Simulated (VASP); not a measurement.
# InSbO2 (Pma2) in VASP: notebook

The runs below take InSbO2 through relaxation of cell and atoms, with PBE.

All numbers are computed with VASP 6.6.1; they aren't measurements. Logs are shortened: lines on timing, memory, paths and dates and some standing lists are left out, and cuts for length are marked.

## 1. The structure

It takes space group Pma2 (No. 28, orthorhombic). Conventional cell: a = 4.295 Å, b = 5.836 Å, c = 6.352 Å, α = 90.00°, β = 90.00°, γ = 90.00°. In (site symmetry m) has 3 O at 2.43 to 2.66 Å as nearest neighbours. Sb (site symmetry m) has 4 O at 1.96 to 2.25 Å as nearest neighbours. O (site symmetry m) has 1 Sb at 1.96 Å as nearest neighbours. Around O (site symmetry m) lie 3 Sb at 2.05 to 2.25 Å.

The cell was built by a generator and needn't be a form met in nature.

## 2. Relaxation of cell and atoms, PBE

INCAR reads:

```
SYSTEM = InSbO2
PREC     = Accurate       ! precision mode
ENCUT    = 520            ! plane-wave cutoff, eV
EDIFF    = 1E-6           ! SCF threshold, eV
ISMEAR   = 0              ! smearing method
SIGMA    = 0.03           ! smearing width, eV
LREAL    = .False.        ! projectors in reciprocal space
LASPH    = .True.         ! aspherical terms in the spheres
NELM     = 120            ! most SCF steps
ALGO     = Normal         ! electronic algorithm
ISIF     = 3              ! what is computed and relaxed
LWAVE    = .False.        ! write WAVECAR
LCHARG   = .False.        ! write CHGCAR
GGA      = PE             ! functional
IBRION   = 2              ! ionic algorithm
NSW      = 90             ! ionic steps
EDIFFG   = -0.01          ! ionic threshold
KPAR     = 4
```

KPOINTS reads:

```
regular mesh
0
Gamma
  6 4 4
  0 0 0
```

POSCAR reads:

```
InSbO2
1.0
    4.2950000000      0.0000000000      0.0000000000
    0.0000000000      5.8360000000      0.0000000000
    0.0000000000      0.0000000000      6.3520000000
In Sb O
2 2 4
Direct
    0.7500000000      0.2664496200      0.2662153700
    0.2500000000      0.7335503800      0.2662153700
    0.7500000000      0.7755311900      0.7978589400
    0.2500000000      0.2244688100      0.7978589400
    0.7500000000      0.6816312500      0.0935138500
    0.7500000000      0.1226867700      0.8425692700
    0.2500000000      0.3183687500      0.0935138500
    0.2500000000      0.8773132300      0.8425692700
```

Potentials or basis: VASP PAW PBE potentials, release 64 (In_d, Sb, O).

The run is started by

```bash
cat potpaw_PBE.64/In_d/POTCAR potpaw_PBE.64/Sb/POTCAR potpaw_PBE.64/O/POTCAR > POTCAR
mpirun -np 4 vasp_std > vasp.out
```

OUTCAR:

```text
SYSTEM = InSbO2
   PREC = Accurate
   ENCUT = 520
   EDIFF = 1E-6
   ISMEAR = 0
   LREAL = .False.
   LASPH = .True.
   NELM = 120
   ISIF = 3
   GGA = PE
   IBRION = 2
   NSW = 90
   EDIFFG = -0.01

 ion  position               nearest neighbor table
   1  0.750  0.266  0.266-   7 2.43   7 2.43   5 2.66   6 2.82   2 3.47   2 3.47   4 3.68   4 3.68
                             2 3.78   2 3.78
   2  0.250  0.734  0.266-   5 2.43   5 2.43   7 2.66   8 2.82   1 3.47   1 3.47   3 3.68   3 3.68
                             1 3.78   1 3.78
   3  0.750  0.776  0.798-   5 1.96   6 2.05   8 2.25   8 2.25   4 3.39   4 3.39   2 3.68   2 3.68

   4  0.250  0.224  0.798-   7 1.96   8 2.05   6 2.25   6 2.25   3 3.39   3 3.39   1 3.68   1 3.68

   5  0.750  0.682  0.094-   3 1.96   2 2.43   2 2.43   1 2.66
   6  0.750  0.123  0.843-   3 2.05   4 2.25   4 2.25   1 2.82
   7  0.250  0.318  0.094-   4 1.96   1 2.43   1 2.43   2 2.66
   8  0.250  0.877  0.843-   4 2.05   3 2.25   3 2.25   2 2.82

  LATTYP: Found a simple orthorhombic cell.
 ALAT       =     4.2950000000
 B/A-ratio  =     1.3587892899
 C/A-ratio  =     1.4789289872

  Lattice vectors:

 A1 = (   4.2950000000,   0.0000000000,   0.0000000000)
 A2 = (   0.0000000000,   5.8360000000,   0.0000000000)
 A3 = (   0.0000000000,   0.0000000000,   6.3520000000)

Analysis of symmetry for initial positions (statically):
=====================================================================
 Subroutine PRICEL returns:
 Original cell was already a primitive cell.

 Routine SETGRP: Setting up the symmetry group for a
 simple orthorhombic supercell.

 Subroutine GETGRP returns: Found  4 space group operations
 (whereof  2 operations were pure point group operations)
 out of a pool of  8 trial point group operations.

The static configuration has the point symmetry C_2 .
 The point group associated with its full space group is C_2v.

Analysis of symmetry for dynamics (positions and initial velocities):
=====================================================================
 Subroutine PRICEL returns:
 Original cell was already a primitive cell.

 Routine SETGRP: Setting up the symmetry group for a
 simple orthorhombic supercell.

 Subroutine GETGRP returns: Found  4 space group operations
 (whereof  2 operations were pure point group operations)
 out of a pool of  8 trial point group operations.

The dynamic configuration has the point symmetry C_2 .
 The point group associated with its full space group is C_2v.

 Subroutine INISYM returns: Found  4 space group operations
 (whereof  2 operations are pure point group operations),
[... 127 lines left out ...]
     AMIX     =   0.40;   BMIX     =  1.00
     AMIX_MAG =   1.60;   BMIX_MAG =  1.00
  volume/ion in A,a.u.               =      19.90       134.31
  Fermi-wavevector in a.u.,A,eV,Ry     =   1.182485  2.234572 19.024625  1.398271
  Thomas-Fermi vector in A             =   2.318738
   LORBIT       =      0    0 simple, 1 ext, 2 COOP (PROOUT), +10 PAW based schemes
   GGA     = PE    functional components
   LHFCALC =     F    Hartree Fock is set to
   AEXX    =    0.0000 exact exchange contribution
   IVDW    =     0    specifies the selected vdW correction
   LEPSILON=     F    determine dielectric tensor
   LRPA    =     F    only Hartree local field effects (RPA)
 conjugate gradient relaxation of ions
 non-spin polarized calculation
 Gauss-broadening in eV      SIGMA  =   0.03
  energy-cutoff  :      520.00
  volume of cell :      159.22
 maximum number of plane-waves:      4312
 NGX is ok and might be reduce to    32
   NGX = 15   NGY = 21   NGZ = 23

--------------------------------------- Ionic step        1  -------------------------------------------

 number of electron      59.9999989 magnetization

 Free energy of the ion-electron system (eV)
  ---------------------------------------------------
  ext. energy  EPLUGINS =         0.00000000
  ---------------------------------------------------
  free energy    TOTEN  =       -41.72488091 eV

  energy without entropy =      -41.72488091  energy(sigma->0) =      -41.72488091

------------------------ aborting loop because EDIFF is reached ----------------------------------------

  FORCE on cell =-STRESS in cart. coord.  units (eV):
  Direction    XX          YY          ZZ          XY          YZ          ZX
  --------------------------------------------------------------------------------------
  -------------------------------------------------------------------------------------
  Total        0.2274138      0.5933906      0.8670096      0.0000000      0.0000000      0.0000000
  in kB        2.2884345      5.9712089      8.7246008      0.0000000      0.0000000      0.0000000
  external PRESSURE =       5.6614148 kB  Pullay stress =       0.0000000 kB
[... 107 lines left out ...]
  FREE ENERGIE OF THE ION-ELECTRON SYSTEM (eV)
  ---------------------------------------------------
  free  energy   TOTEN  =       -41.7296059449 eV

  energy  without entropy=      -41.7296059449  energy(sigma->0) =      -41.72960594

 E-fermi :   4.5098     XC(G=0):  -9.1136

 val. band max:        4.3468506090   @ k =   0.0000   0.0000   0.0000
 cond. band min:       5.7222990445   @ k =   0.5000   0.5000   0.5000
 fundamental gap:      1.3754484355
 Fermi energy:         4.5097526707

 k-point     1 :       0.0000    0.0000    0.0000
  band No.  band energies     occupation
      1     -15.4833      2.00000
      2     -13.6880      2.00000
      3     -13.4764      2.00000
      4     -13.3193      2.00000
      5      -9.1512      2.00000
      6      -9.1182      2.00000
[... 925 lines left out ...]
     35       9.2293      0.00000
     36       9.2293      0.00000

 [... further k-points ...]

[... ionic steps 4 to 31 ...]

--------------------------------------- Ionic step       32  -------------------------------------------

 number of electron      60.0000018 magnetization

------------------------ aborting loop because EDIFF is reached ----------------------------------------
[... 79 lines left out ...]
--------------------------------------- Ionic step       34  -------------------------------------------

 number of electron      60.0000014 magnetization

 Free energy of the ion-electron system (eV)
  ---------------------------------------------------
  ext. energy  EPLUGINS =         0.00000000
  ---------------------------------------------------
  free energy    TOTEN  =       -41.76291116 eV

  energy without entropy =      -41.76291116  energy(sigma->0) =      -41.76291116

 E-fermi :   4.3704     XC(G=0):  -9.0349

 val. band max:        4.2031768770   @ k =   0.0000   0.0000   0.0000
 cond. band min:       5.5621109498   @ k =   0.5000   0.5000   0.5000
 fundamental gap:      1.3589340727
 Fermi energy:         4.3703763021

 k-point     1 :       0.0000    0.0000    0.0000
  band No.  band energies     occupation
      1     -15.6156      2.00000
      2     -13.7996      2.00000
      3     -13.5827      2.00000
      4     -13.4056      2.00000
      5      -9.2948      2.00000
      6      -9.2674      2.00000
[... 962 lines left out ...]
  FREE ENERGIE OF THE ION-ELECTRON SYSTEM (eV)
  ---------------------------------------------------
  free  energy   TOTEN  =       -41.7629111642 eV

  energy  without entropy=      -41.7629111642  energy(sigma->0) =      -41.76291116

 reached required accuracy - stopping structural energy minimisation
```

CONTCAR:

```text
InSbO2
   1.00000000000000
     4.2611944793166590    0.0000000000000000    0.0000000000000000
     0.0000000000000000    5.9507790696686920    0.0000000000000000
     0.0000000000000000    0.0000000000000000    6.7359715260328281
  In              Sb              O
     2     2     4
Direct
     0.7500000000000000    0.2690302467670290    0.2593870070936442
     0.2500000000000000    0.7309697532329704    0.2593870070936442
     0.7500000000000000    0.7783674235402835    0.8090749490991722
     0.2500000000000000    0.2216325764597162    0.8090749490991722
     0.7500000000000000    0.6948547451647613    0.0903142451227038
     0.7500000000000000    0.1207443698410218    0.8413812286844742
     0.2500000000000000    0.3051452548352387    0.0903142451227038
     0.2500000000000000    0.8792556301589781    0.8413812286844742

  0.00000000E+00  0.00000000E+00  0.00000000E+00
  0.00000000E+00  0.00000000E+00  0.00000000E+00
  0.00000000E+00  0.00000000E+00  0.00000000E+00
  0.00000000E+00  0.00000000E+00  0.00000000E+00
  0.00000000E+00  0.00000000E+00  0.00000000E+00
  0.00000000E+00  0.00000000E+00  0.00000000E+00
  0.00000000E+00  0.00000000E+00  0.00000000E+00
  0.00000000E+00  0.00000000E+00  0.00000000E+00
```

It took 9.1 min on 4 MPI ranks of AMD EPYC 9R45 (Zen 5), shared host; peak memory 0.38 GiB.

Results:

| Item | Value |
| --- | --- |
| Free energy | -41.7629 eV |
| Relaxed volume | 21.35 Å³/atom |
| Relaxed cell | a = 4.261 Å, b = 5.951 Å, c = 6.736 Å, α = 90.00°, β = 90.00°, γ = 90.00° |
| Space group after relaxing (to 0.05 Å) | Pma2 (No. 28) |
| Energy gained by relaxing | 4.8 meV/atom |
| Ionic steps | 34 |
| Pressure after relaxing | 0.0 GPa |
| Largest force after relaxing | 0.008 eV/Å |
| Band gap on the k mesh | 1.36 eV, indirect (least direct gap 1.68 eV) |

Forces on the atoms (eV/Å):
```
In   0.000  0.003  0.000
In   0.000 -0.003  0.000
Sb   0.000  0.000  0.005
Sb   0.000  0.000  0.005
O    0.000  0.002 -0.003
O    0.000  0.008 -0.003
O    0.000 -0.002 -0.003
O    0.000 -0.008 -0.003
```

Step by step:
| step | energy change (eV) | largest force (eV/Å) | pressure (GPa) | volume (Å³) |
| --- | --- | --- | --- | --- |
| 1 | 0.0000 | 0.0953 | 0.57 | 159.22 |
| 2 | -0.0047 | 0.2797 | -0.15 | 160.84 |
| 3 | -0.0047 | 0.2931 | -0.18 | 160.94 |
| 4 | -0.0082 | 0.2457 | -0.16 | 161.46 |
| 5 | -0.0151 | 0.1365 | -0.08 | 162.91 |
| 6 | -0.0169 | 0.2863 | 0.17 | 165.82 |
| 7 | -0.0181 | 0.2253 | 0.10 | 164.64 |
| 8 | -0.0229 | 0.1677 | 0.04 | 165.73 |
| 9 | -0.0254 | 0.2851 | 0.00 | 167.73 |
| 10 | -0.0256 | 0.2304 | 0.02 | 167.27 |
| 11 | -0.0309 | 0.1477 | -0.01 | 168.51 |
| 12 | -0.0340 | 0.0997 | -0.07 | 170.54 |
| 13 | -0.0363 | 0.0733 | -0.27 | 171.40 |
| 14 | -0.0363 | 0.0734 | -0.27 | 171.41 |
| 15 | -0.0371 | 0.0450 | 0.14 | 171.02 |
| 16 | -0.0372 | 0.0341 | 0.04 | 171.11 |
| 17 | -0.0374 | 0.0284 | 0.00 | 171.18 |
| 18 | -0.0374 | 0.0331 | -0.05 | 171.25 |
| 19 | -0.0374 | 0.0255 | -0.03 | 171.22 |
| 20 | -0.0375 | 0.0221 | 0.02 | 171.20 |
| 21 | -0.0375 | 0.0215 | 0.04 | 171.20 |
| 22 | -0.0376 | 0.0150 | -0.01 | 171.28 |
| 23 | -0.0376 | 0.0249 | -0.05 | 171.36 |
| 24 | -0.0376 | 0.0157 | -0.03 | 171.32 |
| 25 | -0.0377 | 0.0205 | -0.02 | 171.30 |
| 26 | -0.0377 | 0.0329 | 0.00 | 171.28 |
| 27 | -0.0378 | 0.0256 | -0.01 | 171.26 |
| 28 | -0.0378 | 0.0156 | -0.05 | 171.23 |
| 29 | -0.0379 | 0.0122 | -0.01 | 171.12 |
| 30 | -0.0379 | 0.0187 | 0.03 | 171.03 |
| 31 | -0.0379 | 0.0101 | 0.01 | 170.96 |
| 32 | -0.0379 | 0.0125 | 0.00 | 170.93 |
| 33 | -0.0380 | 0.0102 | 0.01 | 170.90 |
| 34 | -0.0380 | 0.0081 | 0.00 | 170.81 |

Final structure:
```xyz
8
Lattice="4.2612 0.0000 0.0000 0.0000 5.9508 0.0000 0.0000 0.0000 6.7360" Properties=species:S:1:pos:R:3 pbc="T T T"
In    3.1959    1.6009    1.7472
In    1.0653    4.3498    1.7472
Sb    3.1959    4.6319    5.4499
Sb    1.0653    1.3189    5.4499
O     3.1959    4.1349    0.6084
O     3.1959    0.7185    5.6675
O     1.0653    1.8159    0.6084
O     1.0653    5.2323    5.6675
```

Caveat: spin-orbit coupling is left out, which moves the levels of the heavy elements.

## 3. Relaxation of cell and atoms, PBE

This run uses another cell than the first one, of 21.35 Å³/atom, 1.073 times its volume.

INCAR, as its differences from that of step 2:

```diff
@@ -3,3 +3,3 @@
 ENCUT    = 520            ! plane-wave cutoff, eV
-EDIFF    = 1E-6           ! SCF threshold, eV
+EDIFF    = 1E-7           ! SCF threshold, eV
 ISMEAR   = 0              ! smearing method
@@ -15,4 +15,5 @@
 IBRION   = 2              ! ionic algorithm
-NSW      = 90             ! ionic steps
-EDIFFG   = -0.01          ! ionic threshold
+NSW      = 60             ! ionic steps
+EDIFFG   = -0.005         ! ionic threshold
+POTIM    = 0.3            ! step
 KPAR     = 4
```

KPOINTS is that of step 2.

POSCAR reads:

```
InSbO2                                  
1.0
    4.2611944793      0.0000000000      0.0000000000
    0.0000000000      5.9507790697      0.0000000000
    0.0000000000      0.0000000000      6.7359715260
  In              Sb              O             
     2     2     4
Direct
     0.7500000000000000    0.2690302467670290    0.2593870070936442
     0.2500000000000000    0.7309697532329704    0.2593870070936442
     0.7500000000000000    0.7783674235402835    0.8090749490991722
     0.2500000000000000    0.2216325764597162    0.8090749490991722
     0.7500000000000000    0.6948547451647613    0.0903142451227038
     0.7500000000000000    0.1207443698410218    0.8413812286844742
     0.2500000000000000    0.3051452548352387    0.0903142451227038
     0.2500000000000000    0.8792556301589781    0.8413812286844742
```

Potentials or basis: VASP PAW PBE potentials, release 64 (In_d, Sb, O).

The run is started by

```bash
cat potpaw_PBE.64/In_d/POTCAR potpaw_PBE.64/Sb/POTCAR potpaw_PBE.64/O/POTCAR > POTCAR
mpirun -np 4 vasp_std > vasp.out
```

Wall time 7.9 min (4 MPI ranks of AMD EPYC 9R45 (Zen 5), shared host); peak memory 0.39 GiB.

The run converged. Its results:

| Property | Result |
| --- | --- |
| Free energy | -41.7761 eV |
| Relaxed volume | 21.67 Å³/atom |
| Relaxed cell | a = 4.253 Å, b = 5.968 Å, c = 6.829 Å, α = 90.00°, β = 90.00°, γ = 90.00° |
| Space group after relaxing (to 0.05 Å) | Pma2 (No. 28) |
| Energy gained by relaxing | 0.2 meV/atom |
| Ionic steps | 25 |
| Pressure after relaxing | 0.0 GPa |
| Largest force after relaxing | 0.005 eV/Å |
| Band gap on the k mesh | 1.38 eV, indirect (least direct gap 1.73 eV) |

Forces in eV/Å, atoms in the order of the input:
```
In   0.000 -0.004  0.001
In   0.000  0.004  0.001
Sb   0.000  0.003  0.001
Sb   0.000 -0.003  0.001
O    0.000  0.000 -0.001
O    0.000 -0.004 -0.001
O    0.000  0.000 -0.001
O    0.000  0.004 -0.001
```

The path:
| step | energy change (eV) | largest force (eV/Å) | pressure (GPa) | volume (Å³) |
| --- | --- | --- | --- | --- |
| 1 | 0.0000 | 0.0082 | 0.07 | 170.81 |
| 2 | -0.0001 | 0.0250 | 0.02 | 170.95 |
| 3 | -0.0001 | 0.0549 | -0.07 | 171.17 |
| 4 | -0.0001 | 0.0445 | -0.04 | 171.09 |
| 5 | -0.0001 | 0.0409 | -0.04 | 171.13 |
| 6 | -0.0003 | 0.0324 | -0.03 | 171.26 |
| 7 | -0.0004 | 0.0228 | -0.02 | 171.51 |
| 8 | -0.0005 | 0.0406 | -0.01 | 172.01 |
| 9 | -0.0006 | 0.0374 | -0.01 | 172.12 |
| 10 | -0.0007 | 0.0312 | -0.01 | 172.46 |
| 11 | -0.0008 | 0.0405 | -0.02 | 172.58 |
| 12 | -0.0009 | 0.0308 | -0.01 | 172.66 |
| 13 | -0.0012 | 0.0186 | 0.01 | 172.90 |
| 14 | -0.0009 | 0.0620 | 0.03 | 173.39 |
| 15 | -0.0012 | 0.0210 | 0.01 | 173.04 |
| 16 | -0.0012 | 0.0168 | -0.02 | 173.14 |
| 17 | -0.0012 | 0.0122 | -0.01 | 173.12 |
| 18 | -0.0013 | 0.0090 | 0.01 | 173.12 |
| 19 | -0.0013 | 0.0089 | 0.02 | 173.12 |
| 20 | -0.0013 | 0.0082 | 0.04 | 173.13 |
| 21 | -0.0013 | 0.0056 | 0.03 | 173.18 |
| 22 | -0.0013 | 0.0054 | 0.01 | 173.25 |
| 23 | -0.0013 | 0.0146 | -0.02 | 173.38 |
| 24 | -0.0013 | 0.0072 | 0.00 | 173.30 |
| 25 | -0.0013 | 0.0045 | 0.00 | 173.33 |

Final structure:
```yaml
crystal:
  lattice:
    - [4.25299, 0.00000, 0.00000]
    - [0.00000, 5.96796, 0.00000]
    - [0.00000, 0.00000, 6.82876]
  atoms:
    - { symbol: In, position: [0.75000, 0.26972, 0.25767] }
    - { symbol: In, position: [0.25000, 0.73028, 0.25767] }
    - { symbol: Sb, position: [0.75000, 0.77858, 0.81154] }
    - { symbol: Sb, position: [0.25000, 0.22142, 0.81154] }
    - { symbol: O, position: [0.75000, 0.69705, 0.08942] }
    - { symbol: O, position: [0.75000, 0.12033, 0.84153] }
    - { symbol: O, position: [0.25000, 0.30295, 0.08942] }
    - { symbol: O, position: [0.25000, 0.87967, 0.84153] }
```

Levels at points of the mesh, in eV from the valence-band top:
| k point | band 27 | band 28 | band 29 | band 30 | band 31 | band 32 | band 33 | band 34 |
| --- | --- | --- | --- | --- | --- | --- | --- | --- |
| (0.00, 0.00, 0.00) | -2.24 | -1.59 | -0.81 | 0.00 | 1.78 | 2.34 | 3.10 | 4.38 |
| (0.50, 0.00, 0.00) | -1.82 | -1.82 | -0.44 | -0.44 | 3.12 | 3.12 | 3.30 | 3.30 |
| (0.00, 0.50, 0.00) | -1.95 | -1.64 | -0.85 | -0.44 | 2.12 | 3.08 | 3.46 | 4.41 |
| (0.50, 0.50, 0.00) | -1.78 | -1.78 | -0.47 | -0.47 | 2.21 | 2.21 | 2.32 | 2.32 |
| (0.00, 0.00, 0.50) | -2.24 | -1.56 | -1.27 | -0.21 | 1.65 | 2.40 | 3.91 | 3.99 |
| (0.50, 0.00, 0.50) | -1.62 | -1.62 | -0.70 | -0.70 | 2.66 | 2.66 | 3.14 | 3.14 |
| (0.00, 0.50, 0.50) | -1.72 | -1.57 | -1.49 | -0.98 | 2.06 | 3.04 | 3.52 | 4.15 |
| (0.50, 0.50, 0.50) | -1.63 | -1.63 | -0.58 | -0.58 | 1.38 | 1.38 | 2.54 | 2.54 |

Caveat: spin-orbit coupling is left out, which moves the levels of the heavy elements. A hybrid or GW would open this gap; PBE tends to underestimate it.
